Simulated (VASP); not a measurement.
Output of a VASP run:

**OUTCAR**
```
 ion  position               nearest neighbor table
   1  0.000  0.000  0.000-   2 2.88   2 2.88   2 2.88   2 2.88
   2  0.250  0.250  0.250-   1 2.88   1 2.88   1 2.88   1 2.88
  LATTYP: Found a face centered cubic cell.
 ALAT       =     6.6537709892
 Subroutine PRICEL returns:
 Original cell was already a primitive cell.
 Subroutine GETGRP returns: Found 48 space group operations
The static configuration has the point symmetry T_d .
 The point group associated with its full space group is O_h .
The dynamic configuration has the point symmetry T_d .
 Subroutine INISYM returns: Found 48 space group operations
 Subroutine IBZKPT returns following result:
 Found     16 irreducible k-points:

 Following reciprocal coordinates:
            Coordinates               Weight
  0.000000  0.000000  0.000000      1.000000
  0.166667  0.000000  0.000000      8.000000
  0.333333  0.000000  0.000000      8.000000
  0.500000  0.000000  0.000000      4.000000
  0.166667  0.166667  0.000000      6.000000
  0.333333  0.166667  0.000000     24.000000
  0.500000  0.166667  0.000000     24.000000
 -0.333333  0.166667  0.000000     24.000000
 -0.166667  0.166667  0.000000     12.000000
  0.333333  0.333333  0.000000      6.000000
  0.500000  0.333333  0.000000     24.000000
 -0.333333  0.333333  0.000000     12.000000
  0.500000  0.500000  0.000000      3.000000
  0.500000  0.333333  0.166667     24.000000
 -0.333333  0.333333  0.166667     24.000000
 -0.333333  0.500000  0.166667     12.000000
   k-points           NKPTS =     16   k-points in BZ     NKDIM =     16   number of bands    NBANDS=     18
   number of dos      NEDOS =    301   number of ions     NIONS =      2
   total plane-waves  NPLWV =  46656
   dimension x,y,z NGX =    36 NGY =   36 NGZ =   36
   dimension x,y,z NGXF=    72 NGYF=   72 NGZF=   72
   ions per type =               2
   PREC   = accura    normal or accurate (medium, high low for compatibility)
   ISTART =      0    job   : 0-new  1-cont  2-samecut
   ICHARG =      2    charge: 1-file 2-atom 10-const
   ISPIN  =      1    spin polarized calculation?
   LNONCOLLINEAR =      F non collinear calculations
   LSORBIT =      F    spin-orbit coupling
   INIWAV =      1    electr: 0-lowe 1-rand  2-diag
   ENCUT  =  520.0 eV  38.22 Ry    6.18 a.u.   8.75  8.75  8.75*2*pi/ulx,y,z
   NELM   =    100;   NELMIN=  2; NELMDL= -5     # of ELM steps
   EDIFF  = 0.1E-05   stopping-criterion for ELM
   LREAL  =      F    real-space projection
   NLSPLINE    = F    spline interpolate recip. space projectors
   LMAXMIX     =    4 max onsite mixed and CHGCAR
   VOSKOWN=      0    Vosko Wilk Nusair interpolation
   EDIFFG = 0.1E-04   stopping-criterion for IOM
   NSW    =      0    number of steps for IOM
   NBLOCK =      1;   KBLOCK =      1    inner block; outer block
   IBRION =     -1    ionic relax: 0-MD 1-quasi-New 2-CG
   NFREE  =      0    steps in history (QN), initial steepest desc. (CG)
   ISIF   =      2    stress and relaxation
   ISYM   =      2    0-nonsym 1-usesym 2-fastsym
   TEIN   =    0.0    initial temperature
   TEBEG  =    0.0;   TEEND  =   0.0 temperature during run
   SMASS  =  -3.00    Nose mass-parameter (am)
   PSTRESS=    0.0 pullay stress
   NELECT =      28.0000    total number of electrons
   EFERMI =   0.00;   METHOD = LEGACY
   ISMEAR =     0;   SIGMA  =   0.05  broadening in eV -4-tet -1-fermi 0-gaus
   IALGO  =     38    algorithm
   LDIAG  =      T    sub-space diagonalisation (order eigenvalues)
   IMIX   =      4    mixing-type and parameters
     AMIX     =   0.40;   BMIX     =  1.00
     AMIX_MAG =   1.60;   BMIX_MAG =  1.00
     AMIN     =   0.10
   GGA     = PE    functional components
   VOSKOWN =     0    Vosko Wilk Nusair interpolation
   LHFCALC =     F    Hartree Fock is set to
   LHFONE  =     F    Hartree Fock one center treatment
   AEXX    =    0.0000 exact exchange contribution
   IVDW    =     0    specifies the selected vdW correction
   LEPSILON=     F    determine dielectric tensor
...
```

File OSZICAR:
```
       N       E                     dE             d eps       ncg     rms          rms(c)
DAV:   1     0.209158608879E+03    0.20916E+03   -0.15209E+04   578   0.218E+03
DAV:   2     0.125638918219E+02   -0.19659E+03   -0.19409E+03   586   0.443E+02
DAV:   3    -0.703580944713E+01   -0.19600E+02   -0.19380E+02   646   0.146E+02
DAV:   4    -0.768000490921E+01   -0.64420E+00   -0.64377E+00   664   0.292E+01
DAV:   5    -0.770517439574E+01   -0.25169E-01   -0.25169E-01   770   0.530E+00    0.292E+00
DAV:   6    -0.767340320952E+01    0.31771E-01   -0.27949E-02   684   0.235E+00    0.171E+00
DAV:   7    -0.765813678556E+01    0.15266E-01   -0.45595E-02   628   0.246E+00    0.168E-01
DAV:   8    -0.765990557912E+01   -0.17688E-02   -0.51185E-03   630   0.926E-01    0.588E-02
DAV:   9    -0.766037451573E+01   -0.46894E-03   -0.65871E-04   678   0.165E-01    0.161E-02
DAV:  10    -0.766039412607E+01   -0.19610E-04   -0.44217E-05   676   0.619E-02    0.600E-03
DAV:  11    -0.766039954965E+01   -0.54236E-05   -0.96148E-06   460   0.192E-02    0.150E-03
DAV:  12    -0.766039964938E+01   -0.99732E-07   -0.27635E-07   396   0.669E-03
   1 F= -.76603996E+01 E0= -.76601384E+01  d E =-.522447E-03
```

**OUTCAR**
```
------------------------ aborting loop because EDIFF is reached ----------------------------------------
  FORCE on cell =-STRESS in cart. coord.  units (eV):
  Direction    XX          YY          ZZ          XY          YZ          ZX
  --------------------------------------------------------------------------------------
  Total        0.0043960      0.0043960      0.0043960     -0.0000000     -0.0000000      0.0000000
  in kB        0.0956370      0.0956370      0.0956370     -0.0000000     -0.0000000      0.0000000
  external PRESSURE =       0.0956370 kB  Pullay stress =       0.0000000 kB
  volume of cell :       73.65
      direct lattice vectors                 reciprocal lattice vectors
     0.000000000  3.326885495  3.326885495    -0.150290715  0.150290715  0.150290715
     3.326885495  0.000000000  3.326885495     0.150290715 -0.150290715  0.150290715
     3.326885495  3.326885495  0.000000000     0.150290715  0.150290715 -0.150290715
 POSITION                                       TOTAL-FORCE (eV/Angst)
 -----------------------------------------------------------------------------------
      0.00000      0.00000      0.00000         0.000000      0.000000      0.000000
      1.66344      1.66344      1.66344        -0.000000     -0.000000     -0.000000
 -----------------------------------------------------------------------------------
    total drift:                                0.000000      0.000000      0.000000
  FREE ENERGIE OF THE ION-ELECTRON SYSTEM (eV)
  ---------------------------------------------------
  free  energy   TOTEN  =        -7.6603996494 eV

  energy  without entropy=       -7.6598772020  energy(sigma->0) =       -7.66013843
```
(Selected blocks of OUTCAR.)

**POSCAR**
```
Sn
1
    0.0000000000     3.3268854946     3.3268854946
    3.3268854946     0.0000000000     3.3268854946
    3.3268854946     3.3268854946     0.0000000000
Sn
2
Direct
  0.0000000000   0.0000000000   0.0000000000
  0.2500000000   0.2500000000   0.2500000000
```

Problem. Reconstruct the remaining input files.

Solution. This is not unique; one that fits is the input of the run itself, PBE GGA, plane waves, VASP's PBE PAW potentials (set 64).

KPOINTS:
```
Regular mesh
0
gamma
6 6 6
0 0 0
```

INCAR:
```
# general
SYSTEM =Sn
PREC   =Accurate
ENCUT  =520
LREAL  =F   # projection in real space or not
LASPH  =T

# electronic loop
EDIFF  =1E-6   # SCF stop (eV)
NELM   =100   # most electronic steps
ALGO   =Normal   # blocked Davidson
LMAXMIX=4   # l cut-off of mixed one-centre charges

# smearing
ISMEAR =0   # Gaussian
SIGMA  =0.05   # width (eV)

# functional
GGA    =PE

# output
LWAVE  =T
LCHARG =F
```

POTCAR, in this order: Sn_d (PBE.64 set). Program: vasp_std.

The compound is Sn in the diamond structure, grey tin, stable below 13 °C. It was relaxed first, which changed the volume by +8 %.
